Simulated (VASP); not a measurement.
Here is the system:

```
AgInTe2
1.0
   -3.24950     3.24950     6.43211
    3.24950    -3.24950     6.43211
    3.24950     3.24950    -6.43211
In Ag Te
2 2 4
Direct
  0.50000   0.50000   0.00000
  0.25000   0.75000   0.50000
  0.00000   0.00000   0.00000
  0.75000   0.25000   0.50000
  0.37500   0.37125   0.49625
  0.62875   0.12500   0.00375
  0.87500   0.87875   0.50375
  0.12125   0.62500   0.99625
```

The numbers are results of r2SCAN meta-GGA, VASP's PBE PAW potentials (set 64) (plane waves; VASP 6.6.1), not measurements. Run with 400 eV cut-off, 6×6×6 Γ-centred mesh, tetrahedra with Blöchl corrections, potentials In_d Ag Te.

Unless said otherwise, spin-orbit coupling is left out, though it shifts the bands of the heavy elements here.

Question: Give the energies of bands 29 to 42 at the high-symmetry points, in eV from the valence-band maximum.

Answer: 
```
band      Γ      X      P      N      M      S      R
----  -----  -----  -----  -----  -----  -----  -----
29    -3.07  -2.49  -2.11  -2.82  -2.71  -2.55  -2.49
30    -2.58  -2.49  -2.11  -2.63  -2.71  -2.44  -2.49
31    -2.29  -1.38  -1.58  -2.04  -1.78  -2.40  -1.60
32    -1.92  -1.38  -1.58  -1.82  -1.78  -2.01  -1.60
33    -1.92  -0.90  -0.87  -1.63  -1.29  -1.71  -0.94
34    -0.08  -0.90  -0.87  -1.25  -1.29  -1.38  -0.94
35    -0.08  -0.52  -0.75  -1.21  -0.96  -0.80  -0.72
36     0.00  -0.52  -0.75  -0.59  -0.96  -0.60  -0.72
37     0.54   1.28   1.60   2.05   1.82   1.92   1.50
38     2.21   1.28   1.60   2.42   1.82   2.24   1.50
39     2.37   3.29   3.08   3.27   2.36   2.74   3.68
40     3.82   3.29   3.08   3.92   2.36   3.49   3.68
41     3.82   4.51   4.29   4.12   3.11   4.25   3.94
42     4.12   4.51   4.29   4.36   3.11   4.27   3.94
```

The gap is direct, 0.54 eV, from the valence maximum at Γ to the conduction minimum at Γ.

The structure comes from a computed database's InAgTe2 entry (I-42d); how it stands against other phases isn't given here. It was relaxed first.
